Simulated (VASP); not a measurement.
A convergence study with VASP on Bi (a7): a few settings are varied, all else stays as given below, so the limit is that of these other settings. The cell's lengths are 1 % over those of the tabulated start and one atom is moved, so it is off equilibrium.

```xyz
2
Lattice="4.2075 -2.2978 0.0000 4.2075 2.2978 0.0000 2.9527 0.0000 3.7768" Properties=species:S:1:pos:R:3 pbc="T T T"
Bi     2.6600     0.0000     0.8838
Bi     8.7682     0.0000     2.8930
```

These are PBE GGA, VASP's PBE PAW potentials (set 64) (plane waves; VASP) values and carry that method's errors. The last row used: 900 eV cut-off, 8×8×8 Γ-centred mesh, first-order Methfessel-Paxton smearing of 0.10 eV, potentials Bi.

Energies of different potentials or hybrids have different zeros.

```json
[
 {"setting": "ENCUT = 300, POTCAR Bi_d", "E (eV/atom)": "[?]", "pressure (GPa)": "[?]", "largest force (eV/Å)": "[?]", "plane waves": "890"},
 {"setting": "ENCUT = 400, POTCAR Bi_d", "E (eV/atom)": "-3.8865", "pressure (GPa)": "0.70", "largest force (eV/Å)": "0.266", "plane waves": "1350"},
 {"setting": "ENCUT = 520, POTCAR Bi_d", "E (eV/atom)": "-3.8865", "pressure (GPa)": "0.74", "largest force (eV/Å)": "0.266", "plane waves": "2006"},
 {"setting": "ENCUT = 700, POTCAR Bi_d", "E (eV/atom)": "[?]", "pressure (GPa)": "[?]", "largest force (eV/Å)": "0.265", "plane waves": "3092"},
 {"setting": "ENCUT = 900, POTCAR Bi_d", "E (eV/atom)": "-3.8865", "pressure (GPa)": "0.79", "largest force (eV/Å)": "0.265", "plane waves": "4513"},
 {"setting": "ENCUT = 300, POTCAR Bi", "E (eV/atom)": "-3.8747", "pressure (GPa)": "0.81", "largest force (eV/Å)": "0.283", "plane waves": "890"},
 {"setting": "ENCUT = 400, POTCAR Bi", "E (eV/atom)": "-3.8748", "pressure (GPa)": "0.81", "largest force (eV/Å)": "0.283", "plane waves": "1350"},
 {"setting": "ENCUT = 520, POTCAR Bi", "E (eV/atom)": "-3.8748", "pressure (GPa)": "0.81", "largest force (eV/Å)": "0.283", "plane waves": "2006"},
 {"setting": "ENCUT = 700, POTCAR Bi", "E (eV/atom)": "-3.8749", "pressure (GPa)": "0.81", "largest force (eV/Å)": "0.283", "plane waves": "3092"},
 {"setting": "ENCUT = 900, POTCAR Bi", "E (eV/atom)": "-3.8749", "pressure (GPa)": "0.81", "largest force (eV/Å)": "0.283", "plane waves": "4513"}
]
```

Question: Complete the blanks.

Answer: 
- ENCUT = 300, POTCAR Bi_d, E (eV/atom): -3.8862
- ENCUT = 300, POTCAR Bi_d, pressure (GPa): 0.31
- ENCUT = 300, POTCAR Bi_d, largest force (eV/Å): 0.264
- ENCUT = 700, POTCAR Bi_d, E (eV/atom): -3.8866
- ENCUT = 700, POTCAR Bi_d, pressure (GPa): 0.80

Left out are rungs that failed or repeat a setting and relaxations that didn't move; long series are thinned to 24 rows.

The compound is Bi in the a7 structure. The cell was not relaxed at this level, it is distorted from the ideal structure.
